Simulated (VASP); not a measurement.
Method: PBE GGA, VASP's PBE PAW potentials (set 64) (plane waves; VASP).

VASP input:

### POSCAR
```
Li
1
   -1.7140963307     1.7140963307     1.7140963307
    1.7140963307    -1.7140963307     1.7140963307
    1.7140963307     1.7140963307    -1.7140963307
Li
1
Direct
  0.0000000000   0.0000000000   0.0000000000
```

**INCAR**
```
SYSTEM = Li
PREC = Accurate; ENCUT = 520; LREAL = .FALSE.
LASPH = .TRUE.; ICHARG = 11
EDIFF = 1E-7; NELM = 100; ALGO = Normal
ISMEAR = 0; SIGMA = 0.05
GGA = PE
LWAVE = .FALSE.; LCHARG = .FALSE.; LORBIT = 11
```

**KPOINTS**
```
k-points along high-symmetry lines
15
Line-mode
Reciprocal
  0.000000   0.000000   0.000000 ! GAMMA
  0.500000  -0.500000   0.500000 ! H

  0.500000  -0.500000   0.500000 ! H
  0.000000  -0.000000   0.500000 ! N

  0.000000  -0.000000   0.500000 ! N
  0.000000   0.000000   0.000000 ! GAMMA

  0.000000   0.000000   0.000000 ! GAMMA
  0.250000   0.250000   0.250000 ! P

  0.250000   0.250000   0.250000 ! P
  0.500000  -0.500000   0.500000 ! H

  0.250000   0.250000   0.250000 ! P
  0.000000  -0.000000   0.500000 ! N
```

POTCAR, in this order: Li_sv (PBE.64 set). Program: vasp_std. Read from the step before: CHGCAR.

Output of the run:

File OSZICAR:
```
       N       E                     dE             d eps       ncg     rms          rms(c)
DAV:   1     0.308758074698E-01    0.30876E-01   -0.71165E+02   930   0.412E+02
DAV:   2    -0.205578209312E+01   -0.20867E+01   -0.20634E+01  1270   0.573E+01
DAV:   3    -0.216789202616E+01   -0.11211E+00   -0.11104E+00  1100   0.862E+00
DAV:   4    -0.217165616349E+01   -0.37641E-02   -0.37621E-02  1155   0.152E+00
DAV:   5    -0.217182488971E+01   -0.16873E-03   -0.16871E-03  1140   0.185E-01
DAV:   6    -0.217182534642E+01   -0.45671E-06   -0.45667E-06  1175   0.145E-02
DAV:   7    -0.217182534792E+01   -0.15000E-08   -0.14810E-08   965   0.105E-03
   1 F= -.21718253E+01 E0= -.21717350E+01  d E =-.180794E-03
```

File OUTCAR:
```
 val. band max:        1.1733371030   @ k =   0.1071  -0.1071   0.5000

 cond. band min:       1.2887753277   @ k =   0.0893   0.0893   0.4107



 k-point     1 :       0.0000    0.0000    0.0000
  band No.  band energies     occupation
      1     -45.8759      2.00000
      2      -2.9259      2.00000
      3      15.3124      0.00000
      4      15.3124      0.00000
      5      15.3125      0.00000

 k-point     2 :       0.0357   -0.0357    0.0357
  band No.  band energies     occupation
      1     -45.8753      2.00000
      2      -2.8774      2.00000
      3      15.0391      0.00000
      4      15.0391      0.00000
      5      15.1902      0.00000

 k-point     3 :       0.0714   -0.0714    0.0714
  band No.  band energies     occupation
      1     -45.8739      2.00000
      2      -2.7321      2.00000
      3      14.2948      0.00000
      4      14.2949      0.00000
      5      14.8842      0.00000

 k-point     4 :       0.1071   -0.1071    0.1071
  band No.  band energies     occupation
      1     -45.8717      2.00000
      2      -2.4889      2.00000
      3      13.2823      0.00000
      4      13.2824      0.00000
      5      14.5072      0.00000

 k-point     5 :       0.1429   -0.1429    0.1429
  band No.  band energies     occupation
      1     -45.8686      2.00000
      2      -2.1464      2.00000
      3      12.1891      0.00000
      4      12.1891      0.00000
      5      14.1432      0.00000

 k-point     6 :       0.1786   -0.1786    0.1786
  band No.  band energies     occupation
      1     -45.8651      2.00000
      2      -1.7034      2.00000
      3      11.1186      0.00000
      4      11.1186      0.00000
      5      13.7280      0.00000

 k-point     7 :       0.2143   -0.2143    0.2143
  band No.  band energies     occupation
      1     -45.8613      2.00000
      2      -1.1572      2.00000
      3      10.1200      0.00000
      4      10.1200      0.00000
...
```

The density is held fixed in this step, so its total energy and stress have no physical meaning.

The space between "val. band max" and "cond. band min" is no band gap: Li is a metal, whose second band crosses the Fermi level between the sampled k-points. The occupations and both band edges come from filling the states on the path alone, so they don't give the crystal's Fermi level. Take that from the self-consistent run on a full k-mesh.

The crystal is Li in the bcc structure. It was relaxed first, which changed the volume by -5 %.
